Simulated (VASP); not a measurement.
# Driving VASP from ASE on ZrPbO3, part 2 of 4

Do ASE scripts that read ZrPbO3 from different structure formats give one answer, and do several routes find one equilibrium volume? All runs use PBEsol. Left out of this account: 1 further run (self-consistent run: a reference on another mesh). The start is a computed cell from the Materials Project.

VASP 6.6.1, plane waves and PAW; the level of theory is named at each step.

So far. Step 2 (Total energy, forces and stress (PBEsol, through ASE)): The pressure is -6.96 GPa and the largest force 0.196 eV/Å, so the cell is not at a minimum at these settings.

**3. Total energy, forces and stress (PBEsol, through ASE), try 2**

Level of this step: PBEsol; plane waves and PAW (Zr_sv, Pb_d, O) (VASP).

System of this step: ZrPbO3. Symmetry: Amm2, No. 38, orthorhombic system. The conventional cell has a = 4.176 Å, b = 5.961 Å, c = 6.134 Å, α = 90.00°, β = 90.00°, γ = 90.00°. Nearest to Zr lie 6 O at 2.04 to 2.27 Å. Nearest to Pb lie 5 O at 2.36 to 2.67 Å. O has 2 Zr at 2.04 to 2.27 Å and 2 Pb at 2.67 Å nearest. Nearest to O lie 2 Zr at 2.11 Å and 1 Pb at 2.36 Å. Farther neighbours and most contacts between anions are not listed.

The single point through ASE, with the structure read from a CIF with its space group. The file expands to the conventional cell of 10 atoms, on a 6×4×4 mesh.

File run.py:

```python
import numpy as np
from ase.calculators.vasp import Vasp
from ase.io import read
from ase.dft.bandgap import bandgap

atoms = read('ZrPbO3.cif')

calc = Vasp(
    xc='pbesol',
    pp='PBE',
    prec='Accurate',
    encut=520,
    ediff=1e-06,
    nelm=100,
    ismear=-1,
    sigma=0.05,
    lreal=False,
    algo='Normal',
    nbands=54,
    lasph=True,
    lorbit=11,
    lwave=False,
    lcharg=False,
    kpar=4,
    isif=2,
    pp_version='64',
    setups={'Zr': '_sv', 'Pb': '_d', 'O': ''},
    kpts=(6, 4, 4),
    gamma=True,
    txt='vasp.out',
)
atoms.calc = calc

print("energy (eV):", round(atoms.get_potential_energy(), 6))
print("Fermi level (eV):", round(calc.get_fermi_level(), 4))
print("forces (eV/A):")
print(np.round(atoms.get_forces(), 4))
print("stress (GPa, Voigt, tension positive):", np.round(atoms.get_stress() * 160.21766, 3))
gap, p1, p2 = bandgap(calc, direct=False)
print("gap on the mesh (eV):", round(gap, 4))
```

File ZrPbO3.cif:

```cif
data_ZrPbO3
_cell_length_a 4.17635600
_cell_length_b 5.96139400
_cell_length_c 6.13396600
_cell_angle_alpha 90.00000000
_cell_angle_beta 90.00000000
_cell_angle_gamma 90.00000000
_space_group_name_H-M_alt 'Amm2'
_space_group_name_Hall 'A 2 -2'
_space_group_IT_number 38
loop_
_space_group_symop_operation_xyz
'x,y,z'
'-x,-y,z'
'-x,y,z'
'x,-y,z'
'x,y+1/2,z+1/2'
'-x,-y+1/2,z+1/2'
'-x,y+1/2,z+1/2'
'x,-y+1/2,z+1/2'
loop_
_atom_site_label
_atom_site_type_symbol
_atom_site_symmetry_multiplicity
_atom_site_Wyckoff_symbol
_atom_site_fract_x
_atom_site_fract_y
_atom_site_fract_z
_atom_site_occupancy
Zr1 Zr 2 b 0.5000000000 0.5000000000 0.0068830000 1
Pb1 Pb 2 a 0.0000000000 0.5000000000 0.4450220000 1
O1 O 4 e 0.5000000000 0.2344400000 0.7975940000 1
O2 O 2 a 0.0000000000 0.5000000000 0.0599060000 1
```

Potentials, in the order of the species: Zr_sv, Pb_d and O (PBE family, release 64).

Run with:

```
$ export ASE_VASP_COMMAND="mpirun -np 4 vasp_std"
$ python run.py
```

The program printed:

```text
energy (eV): -82.476378
Fermi level (eV): 5.7634
forces (eV/A):
[[-0.     -0.      0.0304]
 [-0.      0.      0.0304]
 [-0.      0.     -0.1968]
 [-0.      0.     -0.1968]
 [ 0.      0.1288  0.1006]
 [-0.     -0.1288  0.1006]
 [ 0.      0.1288  0.1006]
 [-0.     -0.1288  0.1006]
 [-0.     -0.     -0.0348]
 [-0.      0.     -0.0348]]
stress (GPa, Voigt, tension positive): [ 6.952  6.986  6.908 -0.    -0.    -0.   ]
gap on the mesh (eV): 2.5988
```

It took 56 s on 4 MPI ranks of Intel Xeon 6975P-C (Granite Rapids), shared host; peak memory 1.6 GiB; 3.6 min of CPU time.

ASE turned this into the INCAR:

```
ENCUT = 520.000000
SIGMA = 0.050000
EDIFF = 1.00e-06
ALGO = Normal
GGA = PS
PREC = Accurate
ISIF = 2
ISMEAR = -1
KPAR = 4
LORBIT = 11
NBANDS = 54
NELM = 100
LASPH = .TRUE.
LCHARG = .FALSE.
LWAVE = .FALSE.
LREAL = .FALSE.
```

ASE turned this into the KPOINTS:

```
KPOINTS created by Atomic Simulation Environment
0
Gamma
6 4 4
0 0 0
```

VASP's own log, vasp.out:

```text
[banner, memory and clock lines left out]
running    4 mpi-ranks, on    1 nodes
 distrk:  each k-point on    1 cores,    4 groups
 distr:  one band on    1 cores,    1 groups

 POSCAR found type information on POSCAR ZrPbO
 POSCAR found :  3 types and      10 ions
 [... a notice as in an earlier step ...]

 LDA part: xc-table for (Slater+PW92), standard interpolation
 POSCAR, INCAR and KPOINTS ok, starting setup
 FFT: planning ... GRIDC
 FFT: planning ... GRID_SOFT
 FFT: planning ... GRID
 WAVECAR not read
 entering main loop
       N       E                     dE             d eps       ncg     rms          rms(c)
DAV:   1     0.120878602393E+04    0.12088E+04   -0.42686E+04  3888   0.182E+03
DAV:   2     0.106030535290E+03   -0.11028E+04   -0.10533E+04  4228   0.530E+02
DAV:   3    -0.837198284930E+02   -0.18975E+03   -0.18324E+03  5470   0.225E+02
DAV:   4    -0.968528211689E+02   -0.13133E+02   -0.13090E+02  6080   0.581E+01
DAV:   5    -0.976359634092E+02   -0.78314E+00   -0.78271E+00  6510   0.101E+01    0.379E+01
DAV:   6    -0.828602370514E+02    0.14776E+02   -0.82992E+01  5452   0.452E+01    0.162E+01
DAV:   7    -0.825638671669E+02    0.29637E+00   -0.80378E+00  5290   0.132E+01    0.103E+01
DAV:   8    -0.825007737024E+02    0.63093E-01   -0.13751E+00  6230   0.640E+00    0.202E+00
DAV:   9    -0.824750015909E+02    0.25772E-01   -0.20867E-01  5904   0.251E+00    0.850E-01
DAV:  10    -0.824771491069E+02   -0.21475E-02   -0.34732E-02  5146   0.107E+00    0.598E-01
DAV:  11    -0.824763207041E+02    0.82840E-03   -0.62106E-03  5262   0.548E-01    0.526E-02
DAV:  12    -0.824763783218E+02   -0.57618E-04   -0.70056E-04  5872   0.182E-01    0.442E-02
DAV:  13    -0.824763751582E+02    0.31636E-05   -0.14850E-04  5278   0.770E-02    0.249E-02
DAV:  14    -0.824763785112E+02   -0.33530E-05   -0.28174E-05  5076   0.378E-02    0.172E-02
DAV:  15    -0.824763776151E+02    0.89606E-06   -0.56839E-06  4306   0.228E-02
   1 F= -.82476378E+02 E0= -.82476378E+02  d E =-.610028E-10
```

OUTCAR, selected parts (step 3):

```text
  LATTYP: Found a simple orthorhombic cell.
 ALAT       =     4.1763560000
 B/A-ratio  =     1.4274151916
 C/A-ratio  =     1.4687363817

The static configuration has the point symmetry C_2v.

 Found     36 irreducible k-points:

   k-points           NKPTS =     36   k-points in BZ     NKDIM =     36   number of bands    NBANDS=     54

   dimension x,y,z NGX =    32 NGY =   48 NGZ =   48
   dimension x,y,z NGXF=    64 NGYF=   96 NGZF=   96

   ENCUT  =  520.0 eV  38.22 Ry    6.18 a.u.   7.77 11.08 11.41*2*pi/ulx,y,z

   NELECT =      88.0000    total number of electrons

 E-fermi :   5.7634

 k-point     1 :       0.0000    0.0000    0.0000
  band No.  band energies     occupation
    ...
     40       3.6081      2.00000
     41       3.6128      2.00000
     42       3.7982      2.00000
     43       4.0585      2.00000
     44       4.5237      2.00000
     45       8.1604      0.00000
     46       8.6774      0.00000
     47       8.8495      0.00000
     48       9.0982      0.00000
     49       9.3227      0.00000
    ...

 k-point     2 :       0.1667    0.0000    0.0000
  band No.  band energies     occupation
    ...
     40       3.4711      2.00000
     41       3.6245      2.00000
     42       3.8086      2.00000
     43       4.0214      2.00000
     44       4.5476      2.00000
     45       8.5678      0.00000
     46       8.6051      0.00000
     47       8.9015      0.00000
     48       9.1867      0.00000
     49       9.4274      0.00000
    ...

  Total       -6.6265657     -6.6592161     -6.5841702      0.0000000      0.0000000      0.0000000
  in kB      -69.5204206    -69.8629610    -69.0756418      0.0000000      0.0000000      0.0000000
  external PRESSURE =     -69.4863411 kB  Pullay stress =       0.0000000 kB

  energy-cutoff  :      520.00
  volume of cell :      152.72
      direct lattice vectors                 reciprocal lattice vectors
     4.176356000  0.000000000  0.000000000     0.239443189  0.000000000  0.000000000
     0.000000000  5.961394000  0.000000000     0.000000000  0.167746000  0.000000000
     0.000000000  0.000000000  6.133966000     0.000000000  0.000000000  0.163026662

 POSITION                                       TOTAL-FORCE (eV/Angst)
 -----------------------------------------------------------------------------------
      2.08818      2.98070      0.04222        -0.000000     -0.000000      0.030415
      2.08818      0.00000      3.10920        -0.000000      0.000000      0.030415
      0.00000      2.98070      2.72975        -0.000000      0.000000     -0.196794
      0.00000      0.00000      5.79673        -0.000000      0.000000     -0.196794
      2.08818      1.39759      4.89241         0.000000      0.128820      0.100602
      2.08818      4.56380      4.89241        -0.000000     -0.128820      0.100602
      2.08818      4.37829      1.82543         0.000000      0.128820      0.100602
      2.08818      1.58311      1.82543        -0.000000     -0.128820      0.100602
      0.00000      2.98070      0.36746        -0.000000     -0.000000     -0.034825
      0.00000      0.00000      3.43444        -0.000000      0.000000     -0.034825
 -----------------------------------------------------------------------------------
    total drift:                                0.000000      0.000000     -0.000653

  FREE ENERGIE OF THE ION-ELECTRON SYSTEM (eV)
  ---------------------------------------------------
  free  energy   TOTEN  =       -82.4763776151 eV

  energy  without entropy=      -82.4763776151  energy(sigma->0) =      -82.47637762

 total charge
# of ion       s       p       d       tot
------------------------------------------
    1        2.190   6.060   1.400   9.650
    2        2.190   6.060   1.400   9.650
    3        1.479   0.412   9.858  11.749
    4        1.479   0.412   9.858  11.749
    5        1.563   3.414   0.000   4.977
    6        1.563   3.414   0.000   4.977
    7        1.563   3.414   0.000   4.977
    8        1.563   3.414   0.000   4.977
    9        1.563   3.440   0.000   5.004
   10        1.563   3.440   0.000   5.004
--------------------------------------------------
tot         16.718  33.480  22.515  72.713

[... 1 part as in an earlier step ...]

[... 7 further parts left out ...]
```

At this level the cell is under a tension of 6.9 GPa, so at these settings it is away from equilibrium.

Numbers from this step:

```
SCF cycles             : 15
electrons              : 88
bands                  : 54
irreducible k-points   : 36
free energy (TOTEN)    : -82.4764 eV
Fermi energy           : 5.763 eV
pressure               : -6.949 GPa
conduction bottom at k : 0, 0.5, 0.5
least direct gap at k  : 0, 0.5, 0.5
```

Force by atom:

```csv
atom,x (eV/Å),y (eV/Å),z (eV/Å),size
Zr1,0.000,0.000,0.030,0.030
Zr2,0.000,0.000,0.030,0.030
Pb3,0.000,0.000,-0.197,0.197
Pb4,0.000,0.000,-0.197,0.197
O5,0.000,0.129,0.101,0.163
O6,0.000,-0.129,0.101,0.163
O7,0.000,0.129,0.101,0.163
O8,0.000,-0.129,0.101,0.163
O9,0.000,0.000,-0.035,0.035
O10,0.000,0.000,-0.035,0.035
```

The energy equals that of the first script within 0.01 meV an atom, on another mesh.

[end of part 2 of 4]

[Lines on the potential files, build, host, timing and source positions are cut from VASP's logs without a mark.]

[Logs are printed without paths, hosts, clocks, repeated set-up lines and the standing remarks that a program may print on its own settings, such as how far it seeks lower states.]

[Hosts, paths, dates, database ids (printed as entryN), source tags and the programs' standing remarks are cut or masked in the printed files.]

[A measured line is paired with the nearest computed mode of its activity, which favours agreement.]

[In band tables of VASP the shares of atoms and orbitals are scaled to a sum of 1 inside the atoms' spheres.]
